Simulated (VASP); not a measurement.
Level of theory: PBE GGA, VASP's PBE PAW potentials (set 64) (plane waves; VASP 6.6.1).

VASP ran on this input.

File KPOINTS:
```
Automatic mesh
0
Gamma
5 5 5
0 0 0
```

File POSCAR:
```
ZnSnP2
6.9950360
 -0.4074287275   0.4074287275   0.8173149713
  0.4074287275  -0.4074287275   0.8173149713
  0.4074287275   0.4074287275  -0.8173149713
Zn Sn P
2 2 4
Cart
 -0.0000000000   0.4074287275   0.4086574857
  0.0000000000   0.8148574550   0.0000000000
  0.4074287275   0.0000000000   0.4086574857
  0.4074287275   0.4074287275   0.0000000000
  0.2037143638   0.1860536794  -0.2043287428
  0.2037143638   0.2213750481   0.6129862285
  0.2213750481  -0.2037143638   1.0216437142
  0.1860536794   0.6111430913   0.2043287428
```

### INCAR
```
ALGO=Normal
EDIFF=1E-6
ENCUT=400
GGA=PE
ISMEAR=0
LASPH=T
LCHARG=T
LMAXMIX=4
LREAL=F
LWAVE=F
NELM=100
PREC=Accurate
SIGMA=0.05
SYSTEM=ZnSnP2
```

POTCAR, in this order: Zn Sn_d P (PBE.64 set). Program: vasp_std.

Output of the run:

### OSZICAR
```
       N       E                     dE             d eps       ncg     rms          rms(c)
DAV:   1     0.599301751639E+03    0.59930E+03   -0.28922E+04  1556   0.177E+03
DAV:   2     0.556720936134E+02   -0.54363E+03   -0.53262E+03  1548   0.469E+02
DAV:   3    -0.298916240644E+02   -0.85564E+02   -0.84208E+02  1754   0.173E+02
DAV:   4    -0.343493208181E+02   -0.44577E+01   -0.44364E+01  1840   0.410E+01
DAV:   5    -0.344607836560E+02   -0.11146E+00   -0.11132E+00  1984   0.690E+00    0.100E+01
DAV:   6    -0.330703764091E+02    0.13904E+01   -0.36685E+00  2242   0.320E+01    0.686E+00
DAV:   7    -0.330648509738E+02    0.55254E-02   -0.25227E+00  1848   0.759E+00    0.300E+00
DAV:   8    -0.330527526918E+02    0.12098E-01   -0.99611E-02  1821   0.200E+00    0.139E+00
DAV:   9    -0.330541897380E+02   -0.14370E-02   -0.28281E-02  2176   0.111E+00    0.232E-01
DAV:  10    -0.330542200483E+02   -0.30310E-04   -0.20884E-03  1933   0.470E-01    0.118E-01
DAV:  11    -0.330546169529E+02   -0.39690E-03   -0.75944E-04  1760   0.216E-01    0.462E-02
DAV:  12    -0.330546954257E+02   -0.78473E-04   -0.20425E-04  1749   0.157E-01    0.129E-02
DAV:  13    -0.330547054521E+02   -0.10026E-04   -0.34033E-05  1672   0.405E-02    0.763E-03
DAV:  14    -0.330547076838E+02   -0.22317E-05   -0.57100E-06  1525   0.116E-02    0.298E-03
DAV:  15    -0.330547073567E+02    0.32710E-06   -0.16173E-06  1104   0.117E-02
   1 F= -.33054707E+02 E0= -.33054707E+02  d E =-.327059E-16
```

### OUTCAR
```
------------------------ aborting loop because EDIFF is reached ----------------------------------------
  FORCE on cell =-STRESS in cart. coord.  units (eV):
  Direction    XX          YY          ZZ          XY          YZ          ZX
  --------------------------------------------------------------------------------------
  Total       -0.0204445     -0.0204445     -0.0586316      0.0000000     -0.0000000      0.0000000
  in kB       -0.1763456     -0.1763456     -0.5057316      0.0000000     -0.0000000      0.0000000
  external PRESSURE =      -0.2861409 kB  Pullay stress =       0.0000000 kB
  volume of cell :      185.75
      direct lattice vectors                 reciprocal lattice vectors
    -2.849978616  2.849978616  5.717147648     0.000000000  0.175439913  0.087456199
     2.849978616 -2.849978616  5.717147648     0.175439913  0.000000000  0.087456199
     2.849978616  2.849978616 -5.717147648     0.175439913  0.175439913  0.000000000
 POSITION                                       TOTAL-FORCE (eV/Angst)
 -----------------------------------------------------------------------------------
     -0.00000      2.84998      2.85857         0.000000      0.000000     -0.000000
      0.00000      0.00000      0.00000         0.000000     -0.000000      0.000000
      2.84998     -0.00000      2.85857        -0.000000      0.000000     -0.000000
      0.00000      0.00000      5.71715        -0.000000     -0.000000     -0.000000
      1.42499      1.30145     -1.42929         0.000000     -0.008121     -0.000000
      1.42499      1.54853      4.28786        -0.000000      0.008121      0.000000
      1.54853     -1.42499      7.14643         0.008121     -0.000000      0.000000
      1.30145      4.27497      1.42929        -0.008121      0.000000     -0.000000
 -----------------------------------------------------------------------------------
    total drift:                                0.000009      0.000009      0.000014
  FREE ENERGIE OF THE ION-ELECTRON SYSTEM (eV)
  ---------------------------------------------------
  free  energy   TOTEN  =       -33.0547073567 eV

  energy  without entropy=      -33.0547073567  energy(sigma->0) =      -33.05470736
```
(Selected blocks of OUTCAR.)

**OUTCAR**
```
 val. band max:        4.4012189600   @ k =   0.0000   0.0000   0.0000

 cond. band min:       5.1006820229   @ k =   0.0000   0.0000   0.0000


 Fermi energy:         4.6773225086

 k-point     1 :       0.0000    0.0000    0.0000
  band No.  band energies     occupation
      1     -17.1237      2.00000
      2     -17.1237      2.00000
      3     -17.1235      2.00000
      4     -17.1062      2.00000
      5     -17.0965      2.00000
      6     -17.0965      2.00000
      7     -17.0662      2.00000
      8     -17.0629      2.00000
      9     -17.0576      2.00000
     10     -17.0545      2.00000
     11      -7.7130      2.00000
     12      -5.4397      2.00000
     13      -5.4160      2.00000
     14      -5.4160      2.00000
     15      -3.3206      2.00000
     16      -2.3352      2.00000
     17      -2.3346      2.00000
     18      -2.3346      2.00000
     19      -2.2354      2.00000
     20      -2.2241      2.00000
     21      -2.1675      2.00000
     22      -2.0848      2.00000
     23      -2.0254      2.00000
     24      -1.9990      2.00000
     25      -1.9990      2.00000
     26      -1.7882      2.00000
     27      -0.5381      2.00000
     28       0.9327      2.00000
     29       0.9327      2.00000
     30       1.0737      2.00000
     31       1.1304      2.00000
     32       2.0022      2.00000
     33       2.0022      2.00000
     34       4.3984      2.00000
     35       4.4012      2.00000
     36       4.4012      2.00000
     37       5.1007      0.00000
     38       5.8722      0.00000
     39       6.0426      0.00000
     40       7.7534      0.00000
     41       7.7534      0.00000
     42       7.9014      0.00000
     43       8.7989      0.00000

 k-point     2 :       0.2000    0.0000    0.0000
  band No.  band energies     occupation
      1     -17.1258      2.00000
      2     -17.1224      2.00000
      3     -17.1217      2.00000
      4     -17.1070      2.00000
      5     -17.0990      2.00000
...
```

Unless said otherwise, spin-orbit coupling is left out, though it shifts the bands of the heavy elements here.

The structure was generated: ZnSnP2 was put into the chalcopyrite type (I-42d), which need not be its known phase. It was relaxed first, which changed the volume by +8 %.
